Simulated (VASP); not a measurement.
A convergence study with VASP on NaH (rock salt): one setting is varied, all else stays as given below, so the limit is that of these other settings.

```xyz
2
Lattice="0.0000 2.4400 2.4400 2.4400 0.0000 2.4400 2.4400 2.4400 0.0000" Properties=species:S:1:pos:R:3 pbc="T T T"
Na     0.0000     0.0000     0.0000
H      2.4400     2.4400     2.4400
```

The numbers are results of PBE GGA, VASP's PBE PAW potentials (set 64) (plane waves; VASP 6.6.1), not measurements. The highest Γ mode is the transverse optical one, as LO–TO splitting is not included. The tightest run used: 600 eV cut-off, 8×8×8 Γ-centred mesh, Gaussian smearing of 0.010 eV, potentials Na_pv H.

### Question
The settings run are ENCUT = 200; ENCUT = 300; ENCUT = 400; ENCUT = 500; ENCUT = 600. From which on does the highest Γ mode stay within a single wavenumber (cm⁻¹) of the tightest run?

### Answer
From ENCUT = 400 on: it is off by 0.0 there and by no more than 0.2 in any finer run, while ENCUT = 300 is off by 5.0.
```csv
setting,mean ε∞,highest Γ mode (cm⁻¹),plane waves,difference judged (cm⁻¹)
ENCUT = 200,3.16,456.1,200,12.2
ENCUT = 300,3.12,473.3,360,5.0
ENCUT = 400,3.12,468.3,544,0.0
ENCUT = 500,3.11,468.5,754,0.2
ENCUT = 600,3.11,468.3,982,0.0
```

The compound is NaH in the rock salt structure. The cell was not relaxed at this level.
